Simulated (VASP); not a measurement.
All values below come from PBE GGA, VASP's PBE PAW potentials (set 64) (plane waves; VASP).

VASP ran on this input.

### KPOINTS
```
K-points
0
Gamma
 4 4 4
0 0 0
```

**INCAR**
```
SYSTEM = GaP
PREC = Normal
ENCUT = 500
EDIFF = 1E-8
NELM = 1
ALGO = Exact
LREAL = .FALSE.
LASPH = .TRUE.
ISMEAR = 0
SIGMA = 0.01
GGA = PE
LWAVE = .TRUE.
LCHARG = .FALSE.
NBANDS = 960
LOPTICS = .TRUE.
```

### POSCAR
```
GaP
3.7480970
  0.0000000000   0.7071068331   0.7071068331
  0.7071068331   0.0000000000   0.7071068331
  0.7071068331   0.7071068331   0.0000000000
Ga P
1 1
direct
  0.0000000000   0.0000000000   0.0000000000
  0.2500000000   0.2500000000   0.2500000000
```

POTCAR, in this order: Ga_d_GW P_GW (PBE.64 set). Program: vasp_std. Read from the step before: WAVECAR.

What VASP printed:

OUTCAR:
```
 ion  position               nearest neighbor table
   1  0.000  0.000  0.000-   2 2.30   2 2.30   2 2.30   2 2.30
   2  0.250  0.250  0.250-   1 2.30   1 2.30   1 2.30   1 2.30
  LATTYP: Found a face centered cubic cell.
 ALAT       =     5.3006100000
 Subroutine PRICEL returns:
 Original cell was already a primitive cell.
 Subroutine GETGRP returns: Found 24 space group operations
The static configuration has the point symmetry T_d .
The dynamic configuration has the point symmetry T_d .
 Subroutine INISYM returns: Found 24 space group operations
 Subroutine IBZKPT returns following result:
 Found      8 irreducible k-points:

 Following reciprocal coordinates:
            Coordinates               Weight
  0.000000  0.000000  0.000000      1.000000
  0.250000  0.000000  0.000000      8.000000
  0.500000  0.000000  0.000000      4.000000
  0.250000  0.250000  0.000000      6.000000
  0.500000  0.250000  0.000000     24.000000
 -0.250000  0.250000  0.000000     12.000000
  0.500000  0.500000  0.000000      3.000000
 -0.250000  0.500000  0.250000      6.000000
   k-points           NKPTS =      8   k-points in BZ     NKDIM =      8   number of bands    NBANDS=    960
   number of dos      NEDOS =    301   number of ions     NIONS =      2
   total plane-waves  NPLWV =  13824
   dimension x,y,z NGX =    24 NGY =   24 NGZ =   24
   dimension x,y,z NGXF=    48 NGYF=   48 NGZF=   48
   ions per type =               1   1
   PREC   = normal    normal or accurate (medium, high low for compatibility)
   ISTART =      1    job   : 0-new  1-cont  2-samecut
   ICHARG =      0    charge: 1-file 2-atom 10-const
   ISPIN  =      1    spin polarized calculation?
   LNONCOLLINEAR =      F non collinear calculations
   LSORBIT =      F    spin-orbit coupling
   INIWAV =      1    electr: 0-lowe 1-rand  2-diag
   ENCUT  =  500.0 eV  36.75 Ry    6.06 a.u.   6.83  6.83  6.83*2*pi/ulx,y,z
   NELM   =      1;   NELMIN=  2; NELMDL=  0     # of ELM steps
   EDIFF  = 0.1E-07   stopping-criterion for ELM
...
```

File OSZICAR:
```
       N       E                     dE             d eps       ncg     rms          rms(c)
DIA:   1    -0.881153654038E+01   -0.88115E+01    0.00000E+00     0   0.000E+00
   1 F= -.88115365E+01 E0= -.88115365E+01  d E =0.000000E+00
 imaginary and real dielectric function
```

OUTCAR:
```


 plasma frequency squared (from intraband transitions) (eV^2)
  --------------------------------------------------------------------------------------
       0.000       0.000       0.000
       0.000       0.000       0.000
       0.000       0.000       0.000

 plasma frequency squared (from interband transitions, int dw w eps(2)(w)) (eV^2)
  --------------------------------------------------------------------------------------
     599.951       0.000      -0.000      -0.000      -0.000       0.000
      -0.000       0.000     599.951       0.000      -0.000      -0.000
      -0.000      -0.000      -0.000       0.000     599.951       0.000
```
(Selected blocks of OUTCAR.)

**OUTCAR**
```
 val. band max:        5.2741161630   @ k =   0.0000   0.0000   0.0000

 cond. band min:       6.7134747781   @ k =   0.5000   0.5000   0.0000



 k-point     1 :       0.0000    0.0000    0.0000
  band No.  band energies     occupation
      1      -9.4817      2.00000
      2      -9.4817      2.00000
      3      -9.4817      2.00000
      4      -9.3556      2.00000
      5      -9.3556      2.00000
      6      -7.8894      2.00000
      7       5.2741      2.00000
      8       5.2741      2.00000
      9       5.2741      2.00000
     10       7.7968      0.00000
     11       9.0967      0.00000
     12       9.0967      0.00000
     13       9.0967      0.00000
     14      14.4531      0.00000
     15      15.0827      0.00000
     16      15.0827      0.00000
     17      17.9414      0.00000
     18      17.9414      0.00000
     19      17.9414      0.00000
     20      21.5944      0.00000
     21      30.5982      0.00000
     22      30.5982      0.00000
     23      30.5982      0.00000
     24      33.6187      0.00000
     25      33.6187      0.00000
     26      34.2355      0.00000
     27      34.2355      0.00000
     28      34.2355      0.00000
     29      35.8528      0.00000
     30      35.8528      0.00000
     31      35.8528      0.00000
     32      45.6635      0.00000
     33      46.0013      0.00000
     34      46.0013      0.00000
     35      47.1465      0.00000
     36      47.1465      0.00000
     37      47.1465      0.00000
     38      50.1857      0.00000
     39      50.1857      0.00000
     40      50.1857      0.00000
     41      51.1462      0.00000
     42      52.0000      0.00000
     43      52.0000      0.00000
     44      52.0000      0.00000
     45      52.4106      0.00000
     46      52.4106      0.00000
     47      52.4106      0.00000
     48      53.4008      0.00000
     49      53.4008      0.00000
     50      53.4008      0.00000
     51      54.0948      0.00000
     52      54.0948      0.00000
...
```

The density is held fixed in this step: it comes from the orbitals read in, and the total energy belongs to that density, not to a new self-consistent cycle.

The compound is GaP in the zinc blende structure. This cell is one point of a volume scan, at 0.92 of the reference volume. The k-mesh is coarse (spacing up to 0.51 per Å, 2π included), so the numbers may not be converged in it.
